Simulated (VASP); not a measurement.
```
HgSe
1.0
    0.00000     3.24318     3.24318
    3.24318     0.00000     3.24318
    3.24318     3.24318     0.00000
Hg Se
1 1
Direct
  0.00000   0.00000   0.00000
  0.25000   0.25000   0.25000
```

These are RPBE GGA, VASP's PBE PAW potentials (set 64) (plane waves; VASP) values and carry that method's errors. Run with 520 eV cut-off, 10×10×10 Γ-centred mesh, first-order Methfessel-Paxton smearing of 0.10 eV, potentials Hg Se.

Task: Give the stress tensor in GPa (positive for a compressed cell).

Result: 
```
-1.80   0.00   0.00
 0.00  -1.80   0.00
 0.00   0.00  -1.80
```
The pressure is its mean diagonal, -1.80 GPa.

The compound is HgSe in the zinc blende structure. This cell is one point of a volume scan, at 1.06 of the reference volume.
